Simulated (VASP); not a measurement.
These are modified Becke-Johnson potential (mBJ), VASP's PBE PAW potentials (set 64) (plane waves; VASP 6.6.1) values and carry that method's errors.

VASP input:

**KPOINTS**
```
K-points
0
Gamma
4 4 4
```

### INCAR
```
SYSTEM = Ge2Si6
PREC = Accurate
ENCUT = 400
EDIFF = 1E-6
NELM = 200
ALGO = Normal
LREAL = .FALSE.
LASPH = .TRUE.
ISMEAR = 0
SIGMA = 0.05
METAGGA = MBJ
LMIXTAU = .TRUE.
LMAXMIX = 4
LWAVE = .FALSE.
LCHARG = .FALSE.
ISIF = 0
```

File POSCAR:
```
Ge2Si6
1
    5.5273445811    -0.0015608248    -0.0015608248
   -0.0015608248     5.5273445811    -0.0015608248
   -0.0015608248    -0.0015608248     5.5273445811
Ge Si
2 6
Direct
  0.9968330647   0.9968330647   0.9968330647
  0.2531669353   0.2531669353   0.2531669353
  0.5029660938   0.5029660938   0.9970472704
  0.7470339062   0.7470339062   0.2529527296
  0.5029660938   0.9970472704   0.5029660938
  0.7470339062   0.2529527296   0.7470339062
  0.9970472704   0.5029660938   0.5029660938
  0.2529527296   0.7470339062   0.7470339062
```

POTCAR, in this order: Ge_d Si (PBE.64 set). Program: vasp_std. Read from the step before: WAVECAR.

Output of the run:

**OUTCAR**
```
 ion  position               nearest neighbor table
   1  0.997  0.997  0.997-   4 2.41   6 2.41   8 2.41   2 2.45
   2  0.253  0.253  0.253-   3 2.41   5 2.41   7 2.41   1 2.45
   3  0.503  0.503  0.997-   4 2.37   6 2.38   8 2.38   2 2.41
   4  0.747  0.747  0.253-   3 2.37   5 2.38   7 2.38   1 2.41
   5  0.503  0.997  0.503-   6 2.37   4 2.38   8 2.38   2 2.41
   6  0.747  0.253  0.747-   5 2.37   3 2.38   7 2.38   1 2.41
   7  0.997  0.503  0.503-   8 2.37   6 2.38   4 2.38   2 2.41
   8  0.253  0.747  0.747-   7 2.37   5 2.38   3 2.38   1 2.41
  LATTYP: Found a trigonal (rhomboedric) cell.
 ALAT       =     5.5273450218
 COS(alpha) =    -0.0005646850
 Subroutine PRICEL returns:
 Original cell was already a primitive cell.
 Subroutine GETGRP returns: Found 12 space group operations
The static configuration has the point symmetry C_3v.
 The point group associated with its full space group is D_3d.
The dynamic configuration has the point symmetry C_3v.
 Subroutine INISYM returns: Found 12 space group operations
 Subroutine IBZKPT returns following result:
 Found     13 irreducible k-points:

 Following reciprocal coordinates:
            Coordinates               Weight
  0.000000  0.000000  0.000000      1.000000
  0.250000 -0.000000  0.000000      6.000000
  0.500000 -0.000000  0.000000      3.000000
  0.250000  0.250000  0.000000      6.000000
  0.500000  0.250000  0.000000     12.000000
 -0.250000  0.250000  0.000000      6.000000
  0.500000  0.500000  0.000000      3.000000
  0.250000  0.250000  0.250000      2.000000
  0.500000  0.250000  0.250000      6.000000
 -0.250000  0.250000  0.250000      6.000000
  0.500000  0.500000  0.250000      6.000000
 -0.250000  0.500000  0.250000      6.000000
  0.500000  0.500000  0.500000      1.000000
   k-points           NKPTS =     13   k-points in BZ     NKDIM =     13   number of bands    NBANDS=     31
   number of dos      NEDOS =    301   number of ions     NIONS =      8
   total plane-waves  NPLWV =  46656
...
```

File OSZICAR:
```
       N       E                     dE             d eps       ncg     rms          rms(c)
DAV:   1     0.362320642148E+03    0.36232E+03   -0.87874E+00   855   0.263E+01    0.479E+00
DAV:   2     0.362480349029E+03    0.15971E+00   -0.23883E+00   806   0.929E+00    0.296E+00
DAV:   3     0.363443830768E+03    0.96348E+00   -0.27595E-01   891   0.355E+00    0.174E+00
DAV:   4     0.364755074903E+03    0.13112E+01   -0.28447E-01   820   0.247E+00    0.415E-01
DAV:   5     0.364965633040E+03    0.21056E+00   -0.17196E-01   806   0.215E+00    0.229E-01
DAV:   6     0.365072524106E+03    0.10689E+00   -0.27074E-02   869   0.925E-01    0.180E-01
DAV:   7     0.365124980165E+03    0.52456E-01   -0.55143E-03   904   0.407E-01    0.148E-01
DAV:   8     0.365252467313E+03    0.12749E+00   -0.63321E-03   964   0.417E-01    0.537E-02
DAV:   9     0.365229073133E+03   -0.23394E-01   -0.52061E-03   855   0.385E-01    0.302E-02
DAV:  10     0.365234763729E+03    0.56906E-02   -0.10281E-04   996   0.817E-02    0.218E-02
DAV:  11     0.365248362518E+03    0.13599E-01   -0.17857E-05   815   0.247E-02    0.861E-03
DAV:  12     0.365258252932E+03    0.98904E-02   -0.99685E-06   870   0.207E-02    0.216E-03
DAV:  13     0.365259708339E+03    0.14554E-02   -0.31315E-06   835   0.106E-02    0.210E-03
DAV:  14     0.365260743262E+03    0.10349E-02   -0.22214E-07   655   0.388E-03    0.130E-03
DAV:  15     0.365261728065E+03    0.98480E-03   -0.23386E-07   641   0.292E-03    0.631E-04
DAV:  16     0.365262541931E+03    0.81387E-03   -0.11306E-07   606   0.228E-03    0.946E-04
DAV:  17     0.365261950255E+03   -0.59168E-03   -0.39646E-08   599   0.138E-03    0.221E-04
DAV:  18     0.365262402532E+03    0.45228E-03   -0.43602E-08   599   0.134E-03    0.568E-04
DAV:  19     0.365261830562E+03   -0.57197E-03   -0.27857E-08   571   0.122E-03    0.178E-04
DAV:  20     0.365262000836E+03    0.17027E-03   -0.11865E-08   585   0.789E-04    0.918E-05
DAV:  21     0.365261892244E+03   -0.10859E-03   -0.18996E-09   571   0.342E-04    0.823E-05
DAV:  22     0.365261914838E+03    0.22594E-04   -0.46509E-10   585   0.183E-04    0.505E-05
DAV:  23     0.365261935506E+03    0.20668E-04   -0.11428E-10   578   0.858E-05    0.242E-05
DAV:  24     0.365261935966E+03    0.45976E-06   -0.58781E-11   564   0.504E-05
   1 F= 0.36526194E+03 E0= 0.36526194E+03  d E =-.110514E-15
```

File OUTCAR:
```
------------------------ aborting loop because EDIFF is reached ----------------------------------------
  volume of cell :      168.87
      direct lattice vectors                 reciprocal lattice vectors
     5.527344581 -0.001560825 -0.001560825     0.180918730  0.000051103  0.000051103
    -0.001560825  5.527344581 -0.001560825     0.000051103  0.180918730  0.000051103
    -0.001560825 -0.001560825  5.527344581     0.000051103  0.000051103  0.180918730
 POSITION                                       TOTAL-FORCE (eV/Angst)
 -----------------------------------------------------------------------------------
      5.50673      5.50673      5.50673        -0.128322     -0.128322     -0.128322
      1.39855      1.39855      1.39855         0.128322      0.128322      0.128322
      2.77773      2.77773      5.50945         0.189380      0.189380     -0.198320
      4.12755      4.12755      1.39582        -0.189380     -0.189380      0.198320
      2.77773      5.50945      2.77773         0.189380     -0.198320      0.189380
      4.12755      1.39582      4.12755        -0.189380      0.198320     -0.189380
      5.50945      2.77773      2.77773        -0.198320      0.189380      0.189380
      1.39582      4.12755      4.12755         0.198320     -0.189380     -0.189380
 -----------------------------------------------------------------------------------
    total drift:                                0.000000      0.000000     -0.000000
  FREE ENERGIE OF THE ION-ELECTRON SYSTEM (eV)
  ---------------------------------------------------
  free  energy   TOTEN  =       365.2619359655 eV

  energy  without entropy=      365.2619359655  energy(sigma->0) =      365.26193597

     CMBJ =    1.0000

     CMBJA=   -0.0120

     CMBJB=    1.0230

     CMBJE=    0.5000

    CMBJ =    1.1550
```
(Selected blocks of OUTCAR.)

**OUTCAR**
```
 val. band max:        5.0509985201   @ k =   0.0000   0.0000   0.0000

 cond. band min:       6.1335496337   @ k =   0.0000   0.0000   0.0000


 Fermi energy:         5.3203375195

 k-point     1 :       0.0000    0.0000    0.0000
  band No.  band energies     occupation
      1     -19.5528      2.00000
      2     -19.4583      2.00000
      3     -19.4583      2.00000
      4     -19.4252      2.00000
      5     -19.4252      2.00000
      6     -19.3973      2.00000
      7     -19.3972      2.00000
      8     -19.3564      2.00000
      9     -19.3564      2.00000
     10     -19.3288      2.00000
     11      -6.8222      2.00000
     12      -3.1217      2.00000
     13      -3.0823      2.00000
     14      -2.6858      2.00000
     15      -2.6858      2.00000
     16      -2.6801      2.00000
     17      -2.6801      2.00000
     18       2.1725      2.00000
     19       2.2258      2.00000
     20       2.2258      2.00000
     21       2.3532      2.00000
     22       2.3532      2.00000
     23       2.3663      2.00000
     24       5.0223      2.00000
     25       5.0223      2.00000
     26       5.0510      2.00000
     27       6.1335      0.00000
     28       6.1607      0.00000
     29       6.5996      0.00000
     30       6.5996      0.00000
     31       6.6249      0.00000

 k-point     2 :       0.2500   -0.0000    0.0000
  band No.  band energies     occupation
      1     -19.5528      2.00000
      2     -19.4583      2.00000
      3     -19.4582      2.00000
      4     -19.4253      2.00000
      5     -19.4251      2.00000
      6     -19.3974      2.00000
      7     -19.3971      2.00000
      8     -19.3563      2.00000
      9     -19.3563      2.00000
     10     -19.3289      2.00000
     11      -6.5620      2.00000
     12      -4.5291      2.00000
     13      -2.9259      2.00000
     14      -2.8761      2.00000
     15      -2.6248      2.00000
     16      -2.6195      2.00000
     17      -0.7984      2.00000
...
```

mBJ is a potential without an energy functional, so only the levels count.

The cell's shape comes from a PBE relaxation.
